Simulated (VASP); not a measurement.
Level of theory: PBEsol GGA, VASP's PBE PAW potentials (set 64) (plane waves; VASP 6.6.1).

The input files of a VASP run:

File POSCAR:
```
PbO2
1
    4.9936779014     0.0000000000     0.0000000000
    0.0000000000     4.9936779014     0.0000000000
    0.0000000000     0.0000000000     3.4168354435
Pb O
2 4
Direct
  1.0000000000   0.0000000000   0.0000000000
  0.5000000000   0.5000000000   0.5000000000
  0.3074101816   0.3074101816   1.0000000000
  0.8074101816   0.1925898184   0.5000000000
  0.1925898184   0.8074101816   0.5000000000
  0.6925898184   0.6925898184   0.0000000000
```

KPOINTS:
```
Regular mesh
0
gamma
4 4 6
```

**INCAR**
```
SYSTEM = PbO2
PREC = Accurate
ENCUT = 520
EDIFF = 1E-6
NELM = 100
ALGO = Normal
LREAL = .FALSE.
LASPH = .TRUE.
ISMEAR = 0
SIGMA = 0.05
GGA = PS
LMAXMIX = 4
LWAVE = .FALSE.
LCHARG = .FALSE.
IBRION = 2
ISIF = 3
NSW = 60
EDIFFG = -0.02
```

POTCAR, in this order: Pb_d O (PBE.64 set). Program: vasp_std.

Output of the run:

### OSZICAR
```
       N       E                     dE             d eps       ncg     rms          rms(c)
DAV:   1     0.688152737722E+03    0.68815E+03   -0.26337E+04  1488   0.204E+03
DAV:   2     0.562658262387E+02   -0.63189E+03   -0.60975E+03  1635   0.552E+02
DAV:   3    -0.347753699290E+02   -0.91041E+02   -0.88823E+02  1884   0.229E+02
DAV:   4    -0.389174480637E+02   -0.41421E+01   -0.41269E+01  1847   0.519E+01
DAV:   5    -0.390763639128E+02   -0.15892E+00   -0.15888E+00  1985   0.954E+00    0.128E+01
DAV:   6    -0.341417598610E+02    0.49346E+01   -0.22072E+01  2285   0.541E+01    0.443E+00
DAV:   7    -0.341276477627E+02    0.14112E-01   -0.15448E+00  1596   0.968E+00    0.268E+00
DAV:   8    -0.341006363295E+02    0.27011E-01   -0.47311E-01  2322   0.650E+00    0.116E+00
DAV:   9    -0.340725268800E+02    0.28109E-01   -0.11766E-01  2432   0.424E+00    0.121E-01
DAV:  10    -0.340738486982E+02   -0.13218E-02   -0.99418E-03  1670   0.577E-01    0.939E-02
DAV:  11    -0.340738130505E+02    0.35648E-04   -0.24780E-04  2313   0.160E-01    0.393E-02
DAV:  12    -0.340737976492E+02    0.15401E-04   -0.51747E-05  2265   0.504E-02    0.111E-02
DAV:  13    -0.340737960059E+02    0.16433E-05   -0.51009E-06  1765   0.226E-02    0.161E-03
DAV:  14    -0.340737958519E+02    0.15398E-06   -0.71799E-07  1125   0.118E-02
   1 F= -.34073796E+02 E0= -.34073778E+02  d E =-.340738E+02
```

### OUTCAR
```
------------------------ aborting loop because EDIFF is reached ----------------------------------------
  FORCE on cell =-STRESS in cart. coord.  units (eV):
  Direction    XX          YY          ZZ          XY          YZ          ZX
  --------------------------------------------------------------------------------------
  Total        0.0519161      0.0519161      0.0083269     -0.0000000      0.0000000      0.0000000
  in kB        0.9762191      0.9762191      0.1565775     -0.0000000      0.0000000      0.0000000
  external PRESSURE =       0.7030052 kB  Pullay stress =       0.0000000 kB
  volume of cell :       85.21
      direct lattice vectors                 reciprocal lattice vectors
     4.993677901  0.000000000  0.000000000     0.200253204  0.000000000  0.000000000
     0.000000000  4.993677901  0.000000000     0.000000000  0.200253204  0.000000000
     0.000000000  0.000000000  3.416835444     0.000000000  0.000000000  0.292668470
 POSITION                                       TOTAL-FORCE (eV/Angst)
 -----------------------------------------------------------------------------------
      0.00000      0.00000      0.00000         0.000000      0.000000      0.000000
      2.49684      2.49684      1.70842         0.000000      0.000000      0.000000
      1.53511      1.53511      0.00000         0.011994      0.011994      0.000000
      4.03195      0.96173      1.70842         0.011994     -0.011994      0.000000
      0.96173      4.03195      1.70842        -0.011994      0.011994      0.000000
      3.45857      3.45857      0.00000        -0.011994     -0.011994      0.000000
 -----------------------------------------------------------------------------------
    total drift:                                0.000000     -0.000000      0.000000
  FREE ENERGIE OF THE ION-ELECTRON SYSTEM (eV)
  ---------------------------------------------------
  free  energy   TOTEN  =       -34.0737958519 eV

  energy  without entropy=      -34.0737603217  energy(sigma->0) =      -34.07377809

 reached required accuracy - stopping structural energy minimisation
```
(Selected blocks of OUTCAR.)

File OUTCAR:
```
 val. band max:        3.9534652632   @ k =   0.0000   0.0000   0.1667

 cond. band min:       4.1311896752   @ k =   0.0000   0.0000   0.0000


 Fermi energy:         4.0467651624

 k-point     1 :       0.0000    0.0000    0.0000
  band No.  band energies     occupation
      1     -14.1597      2.00000
      2     -14.0450      2.00000
      3     -12.3745      2.00000
      4     -12.3745      2.00000
      5     -11.4590      2.00000
      6     -11.2578      2.00000
      7     -11.2232      2.00000
      8     -11.2232      2.00000
      9     -11.0471      2.00000
     10     -10.9349      2.00000
     11     -10.8988      2.00000
     12     -10.8683      2.00000
     13     -10.8683      2.00000
     14      -8.7834      2.00000
     15      -4.0761      2.00000
     16       0.6567      2.00000
     17       0.7253      2.00000
     18       0.7253      2.00000
     19       1.9660      2.00000
     20       2.0329      2.00000
     21       2.2600      2.00000
     22       3.3498      2.00000
     23       3.4183      2.00000
     24       3.4183      2.00000
     25       3.4464      2.00000
     26       3.4464      2.00000
     27       4.1312      0.01695
     28       8.1863      0.00000
     29       9.7519      0.00000
     30       9.7519      0.00000
     31      13.5115      0.00000

 k-point     2 :       0.2500    0.0000    0.0000
  band No.  band energies     occupation
      1     -14.0029      2.00000
      2     -13.9439      2.00000
      3     -12.8291      2.00000
      4     -12.6940      2.00000
      5     -11.2157      2.00000
      6     -11.2153      2.00000
      7     -11.1720      2.00000
      8     -11.0869      2.00000
      9     -11.0204      2.00000
     10     -10.9170      2.00000
     11     -10.8781      2.00000
     12     -10.8776      2.00000
     13     -10.6771      2.00000
     14      -9.0315      2.00000
     15      -3.6840      2.00000
     16      -0.7248      2.00000
     17       0.8752      2.00000
...
```

Unless said otherwise, spin-orbit coupling is left out, though it shifts the bands of the heavy elements here.

The compound is PbO2 in the rutile structure. It was relaxed first. The start is the result of an earlier pass. The band edges are read only at the points of the coarse 4×4×6 mesh, so the gap between them is too wide: a denser mesh can narrow or close it, and this run doesn't show that PbO2 has a gap at this level.
